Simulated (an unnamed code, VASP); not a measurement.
# Ti2AlN3 (TiN(111)/AlN(0001) capacitor, 3 bilayers of AlN): VASP beside the unnamed code, part 2 of 2

Aim: how closely do two programs agree when they are given the same cell, functional and k mesh? Of the first pair: The structure shown is the start of the unnamed-code relaxation below; VASP solves that cell, so the two are compared at the walk's first step.

VASP 6.6.1 and the unnamed code.

So far: The starting structure; the unnamed code: relaxation, PBE.

**3. VASP: single point, PBE, start cell, pair 1**

Level of this step: PBE, no spin polarisation; plane waves and PAW (Ti_sv, N, Al) (VASP).

The same cell, functional, mesh and smearing now go to VASP, with its own data sets.

Lines of VASP's logs that name or quote its potential files are left out.

The input, INCAR:

```
SYSTEM = Ti2AlN3
PREC = Accurate
ENCUT = 520
EDIFF = 1E-06
NELM = 120
ISMEAR = -1
SIGMA = 0.1
LREAL = Auto
ALGO = Normal
GGA = PE
NBANDS = 304
LASPH = .TRUE.
LORBIT = 11
LWAVE = .FALSE.
LCHARG = .FALSE.
ISIF = 2
GGA_COMPAT = .FALSE.
KPAR = 8
```

The input, POSCAR:

```
Ti2AlN3
1.0
    6.1600000000      0.0000000000      0.0000000000
   -3.0800000000      5.3347200000      0.0000000000
    0.0000000000      1.7782400000     21.9000000000
Ti N Al
24 36 12
Direct
    0.1624890816      0.3162768645      0.0548584475
    0.9715141326      0.9434503430      0.1643515982
    0.2922148760      0.0801440376      0.2740091324
    0.1037275657      0.2026499366      0.3827488584
    0.9142319431      0.8334638862      0.4935799087
    0.2376163489      0.9715963341      0.6018904110
    0.1594838954      0.8117275311      0.0553698630
    0.9770517727      0.4490061428      0.1642511416
    0.2864974066      0.5722480600      0.2742694064
    0.1047952841      0.7103373215      0.3838904110
    0.9165253774      0.3398364691      0.4922100457
    0.2348789724      0.4690436591      0.6027214612
    0.6595981829      0.3160794826      0.0544383562
    0.4715155719      0.9463752997      0.1649680365
    0.7867148279      0.0767088767      0.2734611872
    0.6030086399      0.2064068901      0.3831187215
    0.4189926383      0.8340242377      0.4935296804
    0.7293414832      0.9612479014      0.6021187215
    0.6547675438      0.8108013214      0.0566301370
    0.4704271646      0.4460491345      0.1649680365
    0.7852185519      0.5710539869      0.2731278539
    0.6079938515      0.7075461446      0.3832100457
    0.4156300451      0.3362276227      0.4935890411
    0.7328651797      0.4663472426      0.6030502283
    0.3101764628      0.1294438347      0.1093515982
    0.1270337883      0.2563727714      0.2197808219
    0.9436213551      0.8892232298      0.3277077626
    0.2618477694      0.0246695648      0.4385205479
    0.0738971368      0.1485734943      0.5477899543
    0.8880245249      0.7791009979      0.6558812785
    0.0353727338      0.0713948183      0.7721278539
    0.8496963906      0.7022499241      0.8858721461
    0.0035051526      0.0028544611      0.0007716895
    0.3099066607      0.6288717629      0.1082785388
    0.1334917965      0.7583472293      0.2192785388
    0.9483879010      0.3873277501      0.3293789954
    0.2628025380      0.5222933877      0.4385296804
    0.0768850476      0.6526012639      0.5473698630
    0.8842701570      0.2728584958      0.6568721461
    0.0381839722      0.5745172951      0.7716118721
    0.8589981444      0.2074768082      0.8849589041
    0.9996910517      0.4986678176      0.9994977169
    0.8139472604      0.1288036117      0.1100913242
    0.6299930027      0.2576158756      0.2201004566
    0.4412370619      0.8909806172      0.3289589041
    0.7580181799      0.0196402560      0.4396621005
    0.5734513726      0.1492079399      0.5485296804
    0.3906574106      0.7808927432      0.6583789954
    0.5388147238      0.0783437334      0.7720319635
    0.3524633432      0.7046344786      0.8861415525
    0.5012932503      0.9977488382      0.0000502283
    0.8126418973      0.6256409375      0.1105479452
    0.6280078770      0.7591975722      0.2188082192
    0.4462581409      0.3931981000      0.3292009132
    0.7572345966      0.5150536088      0.4376986301
    0.5733298429      0.6493869586      0.5468904110
    0.3911559221      0.2861430130      0.6583515982
    0.5383422148      0.5759376763      0.7720182648
    0.3526747322      0.2059014125      0.8855799087
    0.5043327410      0.4989576898      0.0001689498
    0.0488569967      0.1021945129      0.6847899543
    0.8637155980      0.7291844427      0.7977579909
    0.0086475251      0.0282366086      0.9130182648
    0.0506135802      0.6040843033      0.6833607306
    0.8674652323      0.2316187764      0.7979680365
    0.0150737044      0.5305370191      0.9131689498
    0.5519051362      0.1072842984      0.6843105023
    0.3665233024      0.7372349165      0.7973378995
    0.5128085226      0.0291560062      0.9122283105
    0.5517324470      0.6039194394      0.6837990868
    0.3706228177      0.2375118691      0.7989589041
    0.5159171262      0.5346913953      0.9120091324
```

The input, KPOINTS:

```
Automatic mesh
0
Gamma
4 4 1
0 0 0
```

Potentials, in the order of the species: Ti_sv, N and Al (PBE family, release 64).

The run is started by

```sh
mpirun -np 8 vasp_std
```

Numbers of over 12 decimals in the logs are rounded to 6 here.

Log:

```text
[banner, memory and clock lines left out]
running    8 mpi-ranks, on    1 nodes
[...]
|                                                                             |
|           W    W    AA    RRRRR   N    N  II  N    N   GGGG   !!!           |
|           W    W   A  A   R    R  NN   N  II  NN   N  G    G  !!!           |
|           W    W  A    A  R    R  N N  N  II  N N  N  G       !!!           |
|           W WW W  AAAAAA  RRRRR   N  N N  II  N  N N  G  GGG   !            |
|           WW  WW  A    A  R   R   N   NN  II  N   NN  G    G                |
|           W    W  A    A  R    R  N    N  II  N    N   GGGG   !!!           |
|                                                                             |
|     For optimal performance we recommend to set                             |
|       NCORE = 2 up to number-of-cores-per-socket                            |
|     NCORE specifies how many cores store one orbital (NPAR=cpu/NCORE).      |
|     This setting can greatly improve the performance of VASP for DFT.       |
|     The default, NCORE=1 might be grossly inefficient on modern             |
|     multi-core architectures or massively parallel machines. Do your        |
|     Unfortunately you need to use the default for GW and RPA                |
|     calculations (for HF NCORE is supported but not extensively tested      |
|     yet).                                                                   |
|                                                                             |

 LDA part: xc-table for (Slater+PW92), standard interpolation
 POSCAR, INCAR and KPOINTS ok, starting setup
[...]
entering main loop
       N       E                     dE             d eps       ncg     rms          rms(c)
DAV:   1     0.790834915535E+04    0.79083E+04   -0.23151E+05  6080   0.195E+03
DAV:   2     0.982541655158E+03   -0.69258E+04   -0.66653E+04  6080   0.625E+02
DAV:   3    -0.602692923492E+03   -0.15852E+04   -0.15253E+04  8024   0.252E+02
DAV:   4    -0.780315205365E+03   -0.17762E+03   -0.17581E+03  8688   0.852E+01
[...]
DAV:  26    -0.637227634079E+03   -0.15854E-05   -0.52119E-05  8856   0.338E-02    0.120E-02
DAV:  27    -0.637227636716E+03   -0.26371E-05   -0.19564E-05  8752   0.203E-02    0.970E-03
DAV:  28    -0.637227636270E+03    0.44615E-06   -0.76405E-06  7376   0.131E-02
   1 F= -.63722764E+03 E0= -.63685725E+03  d E =-.740766E+00
```

Hardware: 8 MPI ranks of AMD EPYC 9R45 (Zen 5), shared host.

OUTCAR, selected parts (step 3):

```text
 POSITION                                       TOTAL-FORCE (eV/Angst)
 -----------------------------------------------------------------------------------
      0.02680      1.78480      1.20140        -0.187261     -0.571904     -3.191490
      3.07870      5.32530      3.59930        -0.021204      0.025951      0.300424
      1.55320      0.91480      6.00080        -0.264890     -0.342312     -0.010068
      0.01480      1.76170      8.38220        -0.165630      0.127709      0.203719
      3.06460      5.32400     10.80940         0.164370      0.037810      0.255607
     -1.52880      6.25350     13.18140        -0.087011     -0.231548     -3.888169
     -1.51770      4.42880      1.21260        -0.289836      0.301516     -3.337444
      4.63570      2.68740      3.59710        -0.152639     -0.401928      0.198388
      0.00230      3.54050      6.00650        -0.031046      0.138641     -0.046383
     -1.54230      4.47210      8.40720         0.047389     -0.208805     -0.150855
      4.59910      2.68820     10.77940         0.145018     -0.234308      0.565123
      0.00220      3.57400     13.19960        -0.104023     -0.195745     -4.369845
      3.08960      1.78300      1.19220         0.011224     -0.126918     -3.008859
     -0.01030      5.34200      3.61280         0.011498     -0.004492      0.093418
[...]
-----------------------------------------------------------------------------------
    total drift:                               -0.011093      0.044672     -0.030842

  FREE ENERGIE OF THE ION-ELECTRON SYSTEM (eV)
  ---------------------------------------------------
  free  energy   TOTEN  =      -637.2276362698 eV

  energy  without entropy=     -636.4868699276  energy(sigma->0) =     -636.85725310
```

This run has no spin polarisation, so a moment on Ti, if there is one, isn't seen.

**4. Comparison**

Known differences besides the potentials themselves: the cutoff is 420 eV in the unnamed code and 520 eV in VASP (PREC = Accurate, projectors in real space). Total energies have different zeros and are not compared.

Forces on 10 of the 72 atoms, those with the largest forces and the largest differences (eV/Å; atoms numbered as in POSCAR):

```tsv
atom	unnamed code x, y, z	VASP x, y, z
Ti6	-0.089, -0.241, -3.871	-0.087, -0.232, -3.888
Ti12	-0.099, -0.199, -4.354	-0.104, -0.196, -4.370
Ti18	-0.100, -0.021, -4.345	-0.099, -0.020, -4.355
Ti24	-0.113, -0.184, -4.782	-0.117, -0.190, -4.804
N33	-0.053, -0.084, 1.659	-0.054, -0.086, 1.619
N51	-0.065, 0.022, 1.852	-0.065, 0.022, 1.812
N60	-0.155, 0.019, 1.849	-0.156, 0.019, 1.807
Al64	0.082, -0.038, 4.217	0.081, -0.039, 4.211
Al67	-0.155, -0.243, 4.213	-0.158, -0.244, 4.209
Al70	-0.019, 0.432, 4.614	-0.018, 0.432, 4.613
```

The forces differ by 8.7 meV/Å r.m.s., which is 0.8 % of the r.m.s. force of 1.074 eV/Å (both taken over all components).

**5. The unnamed code: relaxation, PBE**

This run makes the geometry at which the two programs are then compared. The cell compared in this pair holds 733.71 Å³, against 719.68 Å³ for the pair before.

The structure compared here is the end of the unnamed-code relaxation.

This is the run of step 2 again, met here at its other cell.

**6. VASP: single point, PBE, cell relaxed in part, pair 2**

The same cell, functional, mesh and smearing now go to VASP, with its own data sets.

INCAR: that of step 3 with these lines changed.

```diff
@@ -2,3 +2,3 @@
 PREC = Accurate
-ENCUT = 520
+ENCUT = 600
 EDIFF = 1E-06
```

The input, POSCAR:

```
Ti2AlN3
1.0
    6.1600000000      0.0000000000      0.0000000000
   -3.0800000000      5.3347180000      0.0041830000
    0.0000000000      1.7954100000     22.3284760000
Ti N Al
24 36 12
Direct
    0.1581100000      0.3162600000      0.0516600000
    0.9728700000      0.9460500000      0.1622300000
    0.2880900000      0.0764500000      0.2703500000
    0.1033800000      0.2070200000      0.3777000000
    0.9182900000      0.8368200000      0.4878300000
    0.2347000000      0.9695700000      0.5885400000
    0.1581300000      0.8163300000      0.0516700000
    0.9728800000      0.4460700000      0.1622100000
    0.2881100000      0.5764600000      0.2703400000
    0.1034000000      0.7070500000      0.3777000000
    0.9182700000      0.3368300000      0.4878300000
    0.2346300000      0.4695800000      0.5885400000
    0.6581100000      0.3163100000      0.0516600000
    0.4728800000      0.9460800000      0.1622300000
    0.7881000000      0.0764400000      0.2703400000
    0.6033500000      0.2070200000      0.3777000000
    0.4183300000      0.8368200000      0.4878300000
    0.7347000000      0.9695500000      0.5885400000
    0.6581100000      0.8163100000      0.0517100000
    0.4728700000      0.4460600000      0.1622200000
    0.7881000000      0.5764400000      0.2703400000
    0.6034000000      0.7070300000      0.3777100000
    0.4182900000      0.3368700000      0.4878300000
    0.7346400000      0.4695800000      0.5885400000
    0.3152900000      0.1308200000      0.1082500000
    0.1304700000      0.2612200000      0.2163900000
    0.9456600000      0.8915900000      0.3244700000
    0.2609500000      0.0221600000      0.4320900000
    0.0760400000      0.1522900000      0.5409700000
    0.8892300000      0.7787100000      0.6622400000
    0.0366300000      0.0735100000      0.7784400000
    0.8510200000      0.7022900000      0.8925000000
    0.9991400000      0.9985100000      0.0060400000
    0.3152800000      0.6308200000      0.1082500000
    0.1304700000      0.7612000000      0.2163900000
    0.9456700000      0.3916000000      0.3244700000
    0.2609500000      0.5221600000      0.4320900000
    0.0760100000      0.6523000000      0.5409700000
    0.8892600000      0.2787000000      0.6622500000
    0.0366400000      0.5735200000      0.7784400000
    0.8510200000      0.2022900000      0.8925000000
    0.9991200000      0.4984900000      0.0060400000
    0.8152900000      0.1308300000      0.1082500000
    0.6304800000      0.2612100000      0.2163900000
    0.4456700000      0.8916000000      0.3244700000
    0.7609600000      0.0221700000      0.4320900000
    0.5760300000      0.1522900000      0.5409700000
    0.3892200000      0.7787100000      0.6622400000
    0.5366200000      0.0735100000      0.7784400000
    0.3510200000      0.7022900000      0.8925000000
    0.4991400000      0.9985100000      0.0060400000
    0.8152900000      0.6308100000      0.1082500000
    0.6304700000      0.7612100000      0.2163900000
    0.4456700000      0.3916100000      0.3244700000
    0.7609600000      0.5221600000      0.4320900000
    0.5760000000      0.6522800000      0.5409600000
    0.3892600000      0.2786900000      0.6622400000
    0.5366400000      0.5735200000      0.7784400000
    0.3510200000      0.2022900000      0.8925000000
    0.4991300000      0.4984800000      0.0060400000
    0.0503900000      0.1010000000      0.6949500000
    0.8648200000      0.7299000000      0.8089400000
    0.0125600000      0.0253800000      0.9228700000
    0.0503800000      0.6010000000      0.6949500000
    0.8648300000      0.2299000000      0.8089400000
    0.0125600000      0.5253700000      0.9228700000
    0.5503900000      0.1010000000      0.6949500000
    0.3648200000      0.7298900000      0.8089400000
    0.5125600000      0.0253800000      0.9228700000
    0.5503700000      0.6010000000      0.6949400000
    0.3648300000      0.2299000000      0.8089400000
    0.5125600000      0.5253700000      0.9228700000
```

KPOINTS is that of step 3.

The run is started by

```sh
mpirun -np 8 vasp_std
```

Log:

```text
[banner, memory and clock lines left out]
running    8 mpi-ranks, on    1 nodes
[...]
[... a notice as in an earlier step ...]

 LDA part: xc-table for (Slater+PW92), standard interpolation
 POSCAR, INCAR and KPOINTS ok, starting setup
[...]
entering main loop
       N       E                     dE             d eps       ncg     rms          rms(c)
DAV:   1     0.831288545347E+04    0.83129E+04   -0.25206E+05  6080   0.214E+03
DAV:   2     0.108397719245E+04   -0.72289E+04   -0.69681E+04  6080   0.664E+02
DAV:   3    -0.590098017695E+03   -0.16741E+04   -0.16053E+04  7944   0.264E+02
DAV:   4    -0.784770391917E+03   -0.19467E+03   -0.19268E+03  8744   0.910E+01
[...]
DAV:  25    -0.643643526465E+03   -0.33998E-05   -0.41089E-05  8752   0.306E-02    0.145E-02
DAV:  26    -0.643643525271E+03    0.11933E-05   -0.17099E-05  8288   0.194E-02    0.511E-03
DAV:  27    -0.643643525698E+03   -0.42647E-06   -0.41063E-06  5448   0.931E-03
   1 F= -.64364353E+03 E0= -.64325747E+03  d E =-.772117E+00
```

OUTCAR, selected parts (step 6):

```text
 POSITION                                       TOTAL-FORCE (eV/Angst)
 -----------------------------------------------------------------------------------
     -0.00012      1.77991      1.15481        -0.001605      0.002766      0.008218
      3.07905      5.33818      3.62631         0.000311     -0.000427     -0.006753
      1.53917      0.89323      6.03682         0.000331      0.000334     -0.000966
     -0.00080      1.78252      8.43433         0.000209      0.001152      0.003230
      3.07926      5.34005     10.89600         0.000245     -0.000585     -0.014274
     -1.54052      6.22905     13.14526        -0.001479     -0.000983      0.032510
     -1.54022      4.44766      1.15713        -0.000732     -0.001160      0.007656
      4.61905      2.67089      3.62377         0.000481     -0.001373     -0.006405
     -0.00074      3.56062      6.03869         0.000290      0.000259      0.001189
     -1.54077      4.45004      8.43642         0.000373      0.000011      0.003289
      4.61911      2.67275     10.89391         0.000287     -0.001035     -0.013850
     -0.00099      3.56175     13.14317         0.001598     -0.000789      0.032483
      3.07972      1.78018      1.15481        -0.001474      0.000280      0.007475
     -0.00099      5.33834      3.62631        -0.000365     -0.001329     -0.006920
[...]
-----------------------------------------------------------------------------------
    total drift:                                0.005010     -0.009168      0.023949

  FREE ENERGIE OF THE ION-ELECTRON SYSTEM (eV)
  ---------------------------------------------------
  free  energy   TOTEN  =      -643.6435256977 eV

  energy  without entropy=     -642.8714083861  energy(sigma->0) =     -643.25746704
```

The run ends at a pressure of -4.19 GPa, with forces up to 0.044 eV/Å.

**7. Comparison**

What differs besides the data sets and the points named for the pairs above, as far as they apply: the cutoff is 420 eV in the unnamed code and 600 eV in VASP (PREC = Accurate, projectors in real space). Total energies have different zeros and are not compared.

Compared:

```tsv
quantity	unnamed code	VASP	difference
pressure (GPa)	-4.22	-4.19	-0.03
```

The largest component of a force difference here is 46 meV/Å.

**8. What came out**

| Property | Result |
| --- | --- |
| r.m.s. force difference (single point, PBE, start cell, pair 1) | 0.81 % of the r.m.s. force |
| difference in pressure (single point, PBE, cell relaxed in part, pair 2) | -0.032 GPa |
| r.m.s. force difference (single point, PBE, cell relaxed in part, pair 2) | 8.8 meV/Å |

The r.m.s. force difference is 8.8 meV/Å (single point, PBE, cell relaxed in part, pair 2), within the 12 meV/Å picked in this series as the mark of a large difference. Such differences can come from data sets, numerical settings and the points named under the comparisons, not from the functional's error against experiment.

[Lines on the potential files, build, host, timing and source positions are cut from VASP's logs without a mark.]

[Logs are printed without paths, hosts, clocks, repeated set-up lines and the standing remarks that a program may print on its own settings, such as how far it seeks lower states.]

[Hosts, paths, dates, database ids (printed as entryN), source tags and the programs' standing remarks are cut or masked in the printed files.]

[VASP runs that did not converge can be left out without a line of their own.]
